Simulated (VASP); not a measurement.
```
MnSb
1.0
    2.04075    -3.53468     0.00000
    2.04075     3.53468     0.00000
    0.00000     0.00000     5.59851
Mn Sb
2 2
Direct
  0.00000   0.00000   0.50000
  0.00000   0.00000   0.00000
  0.33333   0.66667   0.25000
  0.66667   0.33333   0.75000
```
Starting moments (μB, in the order of the record's atoms Mn Mn Sb Sb): 3.1 3.1 -0.1 -0.1.

Method: optB88-vdW, VASP's PBE PAW potentials (set 64) (plane waves; VASP). Settings: 520 eV cut-off, 10×10×6 Γ-centred mesh, tetrahedra with Blöchl corrections, potentials Mn_pv Sb.

Unless said otherwise, spin-orbit coupling is left out, though it shifts the bands of the heavy elements here.

Q: Estimate the cell moment, energy per atom (σ→0), band gap (on the k-mesh) with the smallest direct gap where there is one.

A: 
```json
{
 "band gap (on the k-mesh)": "none (metal, semimetal or under 0.01 eV)",
 "cell_moment": "6.19 μB",
 "energy per atom (σ→0)": "-3.850 eV/atom"
}
```

Q: Give the moment on each site (PAW-sphere projection).

A: 
| site | moment (μB) |
|---|---|
| Mn1 | 3.12 |
| Mn2 | 3.12 |
| Sb3 | -0.11 |
| Sb4 | -0.11 |

The absolute energy has meaning only against runs of the same code, potentials and settings.

The compound is MnSb in the NiAs type structure. It was relaxed first, which changed the volume by -6 %.
